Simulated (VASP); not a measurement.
```
CELL_PARAMETERS angstrom
      0.00000     2.27315     2.27315
      2.27315     0.00000     2.27315
      2.27315     2.27315     0.00000
ATOMIC_POSITIONS crystal
  B  0.00000 0.00000 0.00000
  P  0.25000 0.25000 0.25000
```

All values below come from PBE GGA, VASP's PBE PAW potentials (set 64) (plane waves; VASP). Settings: 600 eV cut-off, 10×10×10 Γ-centred mesh, Gaussian smearing of 0.050 eV, potentials B P.

Each row applies one change to this cell, which was relaxed at other settings and keeps the small stress of the first row; at a fixed cut-off the stress holds a Pulay part, so it need not integrate to ΔE exactly. Stress is in GPa, positive when the cell is compressed; gaps are those on the k-mesh, and 0.00 means metallic.

| change | ΔE (meV/atom) | σxx | σyy | σzz | largest shear component, with its sign (GPa) | gap (eV) |
|---|---|---|---|---|---|---|
| none | 0.0 | 0.00 | 0.00 | 0.00 | 0.00 | 1.25 |
| shear strain γ_yz = -0.5 % with the ions relaxed | 0.2 | 0.00 | 0.01 | 0.01 | 0.93 | 1.22 |
| biaxial strain of -1.0 % in the xy plane | 3.2 | 4.31 | 4.31 | 1.54 | 0.00 | 1.14 |
| uniaxial strain of -2.0 % along x | 5.1 | 6.95 | 1.62 | 1.62 | 0.00 | 0.92 |
| biaxial strain of +1.0 % in the xy plane | 2.9 | -3.96 | -3.96 | -1.38 | 0.00 | 1.13 |
| shear strain γ_xz = +1.0 % | 0.7 | 0.03 | 0.01 | 0.03 | -2.04 | 1.23 |
| biaxial strain of -0.5 % in the xz plane | 0.8 | 2.11 | 0.75 | 2.11 | 0.00 | 1.20 |

Failed runs are left out, and for metals the shear rows, which the mesh's noise covers.

The compound is BP in the zinc blende structure.
